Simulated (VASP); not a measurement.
Here is the system:

```
Nb
1.0
   -1.65270     1.65270     1.65270
    1.65270    -1.65270     1.65270
    1.65270     1.65270    -1.65270
Nb
1
Direct
  0.00000   0.00000   0.00000
```

Computed with PBE GGA, VASP's PBE PAW potentials (set 64) (plane waves; VASP). Numerical set-up: 480 eV cut-off, 14×14×14 Γ-centred mesh, first-order Methfessel-Paxton smearing of 0.10 eV, potentials Nb_sv.

Stress in GPa, positive for a compressed cell; the cube axes lie along x, y and z, and the ions stay on their sites.

```
strain                                      σxx    σyy    σzz
----------------------------------------  -----  -----  -----
none                                       0.49   0.49   0.49
εxx = +2.0 %, εyy = +2.0 %                -6.37  -6.37  -4.21
εxx = +1.0 %                              -1.83  -0.78  -0.78
εyy = -1.5 %, εzz = -1.5 %                 4.66   6.39   6.39
εyy = +0.5 %, εzz = +0.5 %                -0.75  -1.33  -1.33
εxx = -1.0 %, εyy = -1.0 %, εzz = -1.0 %   5.79   5.79   5.79
```

### Question
Fit C11 and C12 to these rows, and predict the stress for εxx = +4.0 %, εyy = +4.0 %, εzz = +4.0 %.

### Answer
Least squares on Δσ_i = −C11 ε_i − C12 (ε_j + ε_k) over all components shown gives C11 = 239 GPa and C12 = 129 GPa, and so σxx, σyy, σzz = -19.40, -19.40, -19.40 GPa. The run gave -15.59, -15.59, -15.59 GPa; the difference holds the non-linear terms and numerical noise.

Left out are shears, moved atoms, failed runs and, from the fit, strains over 2.5 %.

The compound is Nb in the bcc structure.
